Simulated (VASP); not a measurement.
A convergence study with VASP on GdN (rock salt): one setting is varied, all else stays as given below, so the limit is that of these other settings. The cell's lengths are 1 % over those of the tabulated start and one atom is moved, so it is off equilibrium.

```xyz
2
Lattice="0.0000 2.5149 2.5149 2.5149 0.0000 2.5149 2.5149 2.5149 0.0000" Properties=species:S:1:pos:R:3 pbc="T T T"
Gd     0.0000     0.0000     0.0000
N      2.5755     2.5149     2.5149
```

These are PBE GGA, VASP's PBE PAW potentials (set 64) (plane waves; VASP 6.6.1) values and carry that method's errors. The tightest run used: 1000 eV cut-off, 10×10×10 Γ-centred mesh, Gaussian smearing of 0.050 eV, potentials Gd_3 N.

The 4f electrons are frozen in the core of the lanthanide potential, so 4f levels, which can set the real gap, and their magnetism are missing.

| setting | E (eV/atom) | pressure (GPa) | largest force (eV/Å) | plane waves |
|---|---|---|---|---|
| ENCUT = 250 | -8.1424 | -29.91 | 0.016 | 302 |
| ENCUT = 300 | -8.0802 | -17.54 | 0.010 | 388 |
| ENCUT = 350 | -8.0748 | -10.17 | 0.013 | 495 |
| ENCUT = 400 | -8.0779 | -6.43 | 0.015 | 589 |
| ENCUT = 450 | -8.0776 | -4.74 | 0.016 | 701 |
| ENCUT = 500 | -8.0764 | -4.25 | 0.016 | 869 |
| ENCUT = 550 | -8.0762 | -4.23 | 0.015 | 951 |

Task: These are the cheaper rows. Estimate the results at ENCUT = 1000, and how far the last row shown lies from them.

Result: 
```
quantity              tightest run  last row shown is off by
--------------------  ------------  ------------------------
E (eV/atom)                -8.0796                    0.0034
pressure (GPa)               -4.15                     -0.09
largest force (eV/Å)         0.016                     0.000
```

Left out are rungs that failed or repeat a setting and relaxations that didn't move; long series are thinned to 24 rows.

The compound is GdN in the rock salt structure. The cell was not relaxed at this level, it is distorted from the ideal structure.
